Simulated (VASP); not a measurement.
```
CELL_PARAMETERS angstrom
      3.77257     0.00000     0.00000
     -1.88628     3.26714     0.00000
      0.00000     0.00000    16.52561
ATOMIC_POSITIONS crystal
  Ga 0.32342 0.64376 0.17733
  Ga 0.66507 0.32817 0.82542
  Ga 0.66013 0.33498 0.67334
  Ga 0.36031 0.67645 0.33063
  Se 0.32064 0.67622 0.60586
  Se 0.66628 0.34841 0.39499
  Se 0.65803 0.31397 0.10507
  Se 0.34612 0.67805 0.88736
```

These are LDA (Ceperley-Alder, Perdew-Zunger), VASP's LDA PAW potentials (set 64) (plane waves; VASP) values and carry that method's errors. Settings: 300 eV cut-off, 5×5×1 Γ-centred mesh, Gaussian smearing of 0.010 eV, potentials Ga_d Se.

At this cut-off the stress carries a Pulay error, which pulls relaxed volumes low.

Q: Give the stress tensor in GPa (positive for a compressed cell).

A: 
```
-0.75  -0.44   0.15
-0.44  -0.39  -0.63
 0.15  -0.63  -2.15
```
The pressure is its mean diagonal, -1.10 GPa.

The structure comes from a computed database's GaSe entry, a phase known from measurement. The cell was not relaxed at this level, atoms are displaced from their ideal sites.
